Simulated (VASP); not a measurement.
These are PBEsol GGA, VASP's PBE PAW potentials (set 64) (plane waves; VASP) values and carry that method's errors.

VASP input:

POSCAR:
```
MgO
1
    3.0364584000     0.0000000000     0.0000000000
    0.0000000000     3.0364584000     0.0000000000
    0.0000000000     0.0000000000     4.1426400000
Mg O
2 2
Direct
  0.0000000000   0.0000000000   0.0000000000
  0.5000000000   0.5000000000   0.5000000000
  0.0000000000   0.0000000000   0.5000000000
  0.5000000000   0.5000000000   0.0000000000
```

**INCAR**
```
SYSTEM = MgO
PREC = Accurate
ENCUT = 620
EDIFF = 1E-6
NELM = 100
ALGO = Normal
LREAL = .FALSE.
LASPH = .TRUE.
ISMEAR = 0
SIGMA = 0.05
GGA = PS
LWAVE = .FALSE.
LCHARG = .FALSE.
IBRION = 2
ISIF = 3
NSW = 30
EDIFFG = -0.01
LATTICE_CONSTRAINTS = .FALSE. .FALSE. .TRUE.
```

### KPOINTS
```
Automatic mesh
0
Gamma
7 7 5
0 0 0
```

POTCAR, in this order: Mg O (PBE.64 set). Program: vasp_std.

Output of the run:

### OSZICAR
```
       N       E                     dE             d eps       ncg     rms          rms(c)
DAV:   1     0.799148556987E+02    0.79915E+02   -0.91145E+03   744   0.139E+03
DAV:   2    -0.231091922273E+02   -0.10302E+03   -0.95243E+02  1024   0.259E+02
DAV:   3    -0.277520710715E+02   -0.46429E+01   -0.46231E+01   924   0.579E+01
DAV:   4    -0.277768557129E+02   -0.24785E-01   -0.24781E-01   768   0.503E+00
DAV:   5    -0.277769818059E+02   -0.12609E-03   -0.12609E-03   864   0.353E-01    0.941E+00
DAV:   6    -0.250748810548E+02    0.27021E+01   -0.97263E+00   792   0.277E+01    0.315E+00
DAV:   7    -0.250313977062E+02    0.43483E-01   -0.15447E-01   748   0.420E+00    0.189E+00
DAV:   8    -0.250049353992E+02    0.26462E-01   -0.57389E-02   768   0.346E+00    0.363E-01
DAV:   9    -0.250032625402E+02    0.16729E-02   -0.69140E-03   860   0.835E-01    0.809E-02
DAV:  10    -0.250033407434E+02   -0.78203E-04   -0.20214E-04   768   0.166E-01    0.108E-02
DAV:  11    -0.250033415727E+02   -0.82929E-06   -0.39887E-06   904   0.213E-02
   1 F= -.25003342E+02 E0= -.25003342E+02  d E =-.250033E+02
       N       E                     dE             d eps       ncg     rms          rms(c)
DAV:   1    -0.250053358955E+02   -0.19952E-02   -0.56968E-02   720   0.244E+00    0.277E-01
DAV:   2    -0.250039850151E+02    0.13509E-02   -0.35797E-03   776   0.570E-01    0.831E-02
DAV:   3    -0.250038798657E+02    0.10515E-03   -0.12109E-04   792   0.109E-01    0.421E-02
DAV:   4    -0.250038360899E+02    0.43776E-04   -0.49341E-05   860   0.757E-02    0.581E-03
DAV:   5    -0.250038356924E+02    0.39754E-06   -0.37084E-06   684   0.180E-02
   2 F= -.25003836E+02 E0= -.25003836E+02  d E =-.494120E-03
```

**OUTCAR**
```
------------------------ aborting loop because EDIFF is reached ----------------------------------------
  FORCE on cell =-STRESS in cart. coord.  units (eV):
  Direction    XX          YY          ZZ          XY          YZ          ZX
  --------------------------------------------------------------------------------------
  Total       -1.4494778     -1.4494778      0.0265655      0.0000000      0.0000000      0.0000000
  in kB      -60.6048055    -60.6048055      1.1107412      0.0000000      0.0000000      0.0000000
  external PRESSURE =     -40.0329566 kB  Pullay stress =       0.0000000 kB
  volume of cell :       38.32
      direct lattice vectors                 reciprocal lattice vectors
     3.036458400  0.000000000  0.000000000     0.329331039  0.000000000  0.000000000
     0.000000000  3.036458400  0.000000000     0.000000000  0.329331039  0.000000000
     0.000000000  0.000000000  4.156046615     0.000000000  0.000000000  0.240613278
  FREE ENERGIE OF THE ION-ELECTRON SYSTEM (eV)
  ---------------------------------------------------
  free  energy   TOTEN  =       -25.0038356924 eV

  energy  without entropy=      -25.0038356924  energy(sigma->0) =      -25.00383569

 reached required accuracy - stopping structural energy minimisation
```
(Selected blocks of OUTCAR.)

### CONTCAR
```
MgO
   1.00000000000000
     3.0364583999999999    0.0000000000000000    0.0000000000000000
     0.0000000000000000    3.0364583999999999    0.0000000000000000
     0.0000000000000000    0.0000000000000000    4.1560466150279867
  Mg              O
     2     2
Direct
     0.0000000000000000    0.0000000000000000    0.0000000000000000
     0.5000000000000000    0.5000000000000000    0.5000000000000000
     0.0000000000000000    0.0000000000000000    0.5000000000000000
     0.5000000000000000    0.5000000000000000    0.0000000000000000
```

The compound is MgO in the rock salt structure. This cell is a film held at an in-plane strain of +2 % and +2 %. Symmetry was kept, so distortions that lower it aren't found.
